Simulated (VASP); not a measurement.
Computed with PBE GGA with D3 dispersion (zero damping), VASP's PBE PAW potentials (set 64) (plane waves; VASP 6.6.1).

A VASP calculation is set up with these files.

File POSCAR:
```
ZrSe2
1.0
  1.8722091481  -3.2427615946   0.0000000000
  1.8722091481   3.2427615946   0.0000000000
  0.0000000000   0.0000000000   6.1218945955
Zr Se
1 2
Cart
  0.0000000000   0.0000000000   0.0000000000
  1.8722091481   1.0809226934   1.5674964113
  1.8722091481  -1.0809226934   4.5543981842
```

### KPOINTS
```
Automatic mesh
0
Gamma
7 7 4
0 0 0
```

INCAR:
```
# general
SYSTEM =ZrSe2
PREC   =Accurate
ENCUT  =520   # plane-wave cut-off (eV)
LREAL  =.FALSE.   # projection in real space or not
LASPH  =.TRUE.

# electronic loop
EDIFF  =1E-7   # SCF stop (eV)
NELM   =100   # most electronic steps
ALGO   =Normal   # blocked Davidson
LMAXMIX=4   # l cut-off of mixed one-centre charges

# smearing
ISMEAR =0
SIGMA  =0.05   # width (eV)

# functional
GGA    =PE   # PBE
IVDW   =11   # D3, zero damping

# ions
IBRION =2
NSW    =30   # most ionic steps
ISIF   =4   # ions and shape, fixed volume
EDIFFG =-0.01

# output
LWAVE  =.FALSE.
LCHARG =.FALSE.
```

POTCAR, in this order: Zr_sv Se (PBE.64 set). Program: vasp_std.

The resulting files:

OSZICAR:
```
       N       E                     dE             d eps       ncg     rms          rms(c)
DAV:   1     0.175433379608E+03    0.17543E+03   -0.11821E+04   896   0.137E+03
DAV:   2    -0.112091033406E+02   -0.18664E+03   -0.18430E+03  1192   0.304E+02
DAV:   3    -0.208148634985E+02   -0.96058E+01   -0.95901E+01  1536   0.658E+01
DAV:   4    -0.210426251163E+02   -0.22776E+00   -0.22771E+00  1264   0.873E+00
DAV:   5    -0.210474479273E+02   -0.48228E-02   -0.48226E-02  1424   0.922E-01    0.143E+01
DAV:   6    -0.195887954840E+02    0.14587E+01   -0.70092E+00  1072   0.142E+01    0.591E+00
DAV:   7    -0.195275364610E+02    0.61259E-01   -0.48497E-01  1160   0.419E+00    0.267E+00
DAV:   8    -0.195281148710E+02   -0.57841E-03   -0.91711E-02  1272   0.190E+00    0.543E-01
DAV:   9    -0.195292822626E+02   -0.11674E-02   -0.97761E-03  1112   0.773E-01    0.216E-01
DAV:  10    -0.195295346415E+02   -0.25238E-03   -0.86770E-04  1448   0.246E-01    0.762E-02
DAV:  11    -0.195295190667E+02    0.15575E-04   -0.35907E-05  1144   0.447E-02    0.249E-02
DAV:  12    -0.195295329333E+02   -0.13867E-04   -0.31875E-05  1104   0.396E-02    0.720E-03
DAV:  13    -0.195295337491E+02   -0.81581E-06   -0.10378E-06  1264   0.668E-03    0.289E-03
DAV:  14    -0.195295339700E+02   -0.22094E-06   -0.82459E-07  1152   0.595E-03    0.550E-04
DAV:  15    -0.195295339736E+02   -0.36187E-08   -0.59692E-08   832   0.154E-03
   1 F= -.20296809E+02 E0= -.20296809E+02  d E =-.202968E+02
       N       E                     dE             d eps       ncg     rms          rms(c)
DAV:   1    -0.195359965813E+02   -0.64626E-02   -0.50983E-01   896   0.346E+00    0.391E-01
DAV:   2    -0.195374624785E+02   -0.14659E-02   -0.19838E-02  1064   0.710E-01    0.163E-01
DAV:   3    -0.195374208082E+02    0.41670E-04   -0.31556E-04  1216   0.105E-01    0.102E-01
DAV:   4    -0.195374111178E+02    0.96904E-05   -0.11422E-04  1064   0.614E-02    0.125E-02
DAV:   5    -0.195374091016E+02    0.20162E-05   -0.11993E-05  1056   0.209E-02    0.724E-03
DAV:   6    -0.195374082808E+02    0.82082E-06   -0.27640E-06  1048   0.985E-03    0.365E-03
DAV:   7    -0.195374081558E+02    0.12498E-06   -0.34913E-07  1032   0.364E-03    0.627E-04
DAV:   8    -0.195374081925E+02   -0.36729E-07   -0.71421E-09   512   0.636E-04
   2 F= -.20304994E+02 E0= -.20304992E+02  d E =-.818436E-02
       N       E                     dE             d eps       ncg     rms          rms(c)
DAV:   1    -0.195383445124E+02   -0.93636E-03   -0.41370E-01   896   0.311E+00    0.350E-01
DAV:   2    -0.195395497787E+02   -0.12053E-02   -0.16232E-02  1064   0.641E-01    0.143E-01
DAV:   3    -0.195395163512E+02    0.33427E-04   -0.24917E-04  1208   0.941E-02    0.897E-02
DAV:   4    -0.195395078562E+02    0.84949E-05   -0.94741E-05  1112   0.555E-02    0.111E-02
DAV:   5    -0.195395061207E+02    0.17355E-05   -0.10345E-05  1040   0.192E-02    0.657E-03
DAV:   6    -0.195395054031E+02    0.71759E-06   -0.23847E-06  1056   0.909E-03    0.334E-03
DAV:   7    -0.195395052833E+02    0.11986E-06   -0.28416E-07   968   0.335E-03    0.564E-04
DAV:   8    -0.195395053171E+02   -0.33865E-07   -0.77040E-09   488   0.613E-04
   3 F= -.20307233E+02 E0= -.20307225E+02  d E =-.104236E-01
       N       E                     dE             d eps       ncg     rms          rms(c)
DAV:   1    -0.195435908196E+02   -0.40855E-02   -0.25761E-01   896   0.395E+00    0.349E-01
DAV:   2    -0.195403325992E+02    0.32582E-02   -0.16025E-02  1056   0.789E-01    0.173E-01
DAV:   3    -0.195398033575E+02    0.52924E-03   -0.11373E-03  1176   0.237E-01    0.753E-02
DAV:   4    -0.195396877474E+02    0.11561E-03   -0.33818E-04  1240   0.135E-01    0.229E-02
DAV:   5    -0.195396889061E+02   -0.11587E-05   -0.48153E-05  1072   0.424E-02    0.104E-02
DAV:   6    -0.195396880231E+02    0.88305E-06   -0.49010E-06  1168   0.128E-02    0.551E-03
DAV:   7    -0.195396881932E+02   -0.17018E-06   -0.19207E-06  1184   0.791E-03    0.131E-03
DAV:   8    -0.195396881900E+02    0.32278E-08   -0.12220E-07   536   0.242E-03
   4 F= -.20308501E+02 E0= -.20308487E+02  d E =-.126769E-02
       N       E                     dE             d eps       ncg     rms          rms(c)
DAV:   1    -0.195414127766E+02   -0.17246E-02   -0.15037E-01   896   0.302E+00    0.267E-01
DAV:   2    -0.195395243272E+02    0.18884E-02   -0.92843E-03  1056   0.600E-01    0.132E-01
DAV:   3    -0.195392152710E+02    0.30906E-03   -0.66357E-04  1176   0.180E-01    0.575E-02
DAV:   4    -0.195391483704E+02    0.66901E-04   -0.19610E-04  1224   0.103E-01    0.174E-02
DAV:   5    -0.195391490201E+02   -0.64966E-06   -0.27986E-05  1080   0.323E-02    0.800E-03
DAV:   6    -0.195391484910E+02    0.52907E-06   -0.28238E-06  1136   0.972E-03    0.422E-03
DAV:   7    -0.195391485890E+02   -0.97992E-07   -0.11308E-06  1160   0.604E-03    0.101E-03
DAV:   8    -0.195391485836E+02    0.53476E-08   -0.73962E-08   496   0.188E-03
   5 F= -.20308789E+02 E0= -.20308767E+02  d E =-.155568E-02
```

File OUTCAR:
```
------------------------ aborting loop because EDIFF is reached ----------------------------------------
 Edisp (eV)   -0.76964
  FORCE on cell =-STRESS in cart. coord.  units (eV):
  Direction    XX          YY          ZZ          XY          YZ          ZX
  --------------------------------------------------------------------------------------
  Total       0.36734     0.36734     0.36477     0.00000    -0.00000     0.00000
  in kB       7.91763     7.91763     7.86229     0.00000    -0.00000     0.00000
  external pressure =        7.90 kB  Pullay stress =        0.00 kB
  volume of cell :       74.33
      direct lattice vectors                 reciprocal lattice vectors
     1.880607043 -3.257307205 -0.000000000     0.265871598 -0.153501027 -0.000000000
     1.880607043  3.257307205  0.000000000     0.265871598  0.153501027 -0.000000000
     0.000000000 -0.000000000  6.067341690     0.000000000 -0.000000000  0.164816826
  FREE ENERGIE OF THE ION-ELECTRON SYSTEM (eV)
  ---------------------------------------------------
  free  energy   TOTEN  =       -20.3087885846 eV

  energy  without entropy=      -20.3087456255  energy(sigma->0) =      -20.30876711

 reached required accuracy - stopping structural energy minimisation
```
(Selected blocks of OUTCAR.)

### CONTCAR
```
ZrSe2
   1.00000000000000
     1.8806070429540822   -3.2573072052107559   -0.0000000000000000
     1.8806070429540822    3.2573072052107559    0.0000000000000000
     0.0000000000000000   -0.0000000000000000    6.0673416897483605
  Zr              Se
     1     2
Direct
     0.0000000000000000    0.0000000000000000    0.0000000000000000
     0.3333330000000032    0.6666669999999968    0.2618755795636870
     0.6666669999999968    0.3333330000000032    0.7381244204363130
```

The compound is ZrSe2 in the 1T layered structure. This cell is one point of a volume scan, at 0.97 of the reference volume. Symmetry was kept, so distortions that lower it aren't found.
